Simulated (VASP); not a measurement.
A convergence study with VASP on TiSi2 (space group no. 70 when undisturbed): a few settings are varied, all else stays as given below, so the limit is that of these other settings. One atom is moved off its site, so that forces are finite.

```xyz
6
Lattice="0.0000 4.1299 4.2757 2.3967 0.0000 4.2757 2.3967 4.1299 0.0000" Properties=species:S:1:pos:R:3 pbc="T T T"
Ti     2.3967     4.1299     4.3257
Ti     3.5950     6.1948     6.4135
Si     2.3967     6.9170     4.2757
Si     2.3967     1.3428     4.2757
Si     1.1983     3.4077     2.1378
Si     1.1983     0.7221     2.1378
```

Computed with PBE GGA, VASP's PBE PAW potentials (set 64) (plane waves; VASP). The last row used: 300 eV cut-off, 11×11×11 Γ-centred mesh, tetrahedra with Blöchl corrections, potentials Ti_sv Si.

```
setting        E (eV/atom)  pressure (GPa)  largest force (eV/Å)  irreducible k-points
-------------  -----------  --------------  --------------------  --------------------
4×4×4 mesh         -6.7790            0.51                 0.700                    24
5×5×5 mesh      (withheld)            0.51            (withheld)                    39
6×6×6 mesh         -6.7754            0.53                 0.710                    68
7×7×7 mesh         -6.7733            0.50                 0.726                   100
9×9×9 mesh      (withheld)      (withheld)            (withheld)                   205
11×11×11 mesh      -6.7739            0.53                 0.725                   366
```

Task: Fill in the missing entries.

Result: 
- 5×5×5 mesh, E (eV/atom): -6.7697
- 5×5×5 mesh, largest force (eV/Å): 0.737
- 9×9×9 mesh, E (eV/atom): -6.7738
- 9×9×9 mesh, pressure (GPa): 0.52
- 9×9×9 mesh, largest force (eV/Å): 0.724

Left out are rungs that failed or repeat a setting and relaxations that didn't move; long series are thinned to 24 rows.

The structure comes from a computed database's TiSi2 entry (space group no. 70); how it stands against other phases isn't given here. The cell was not relaxed at this level, it is distorted from the ideal structure.
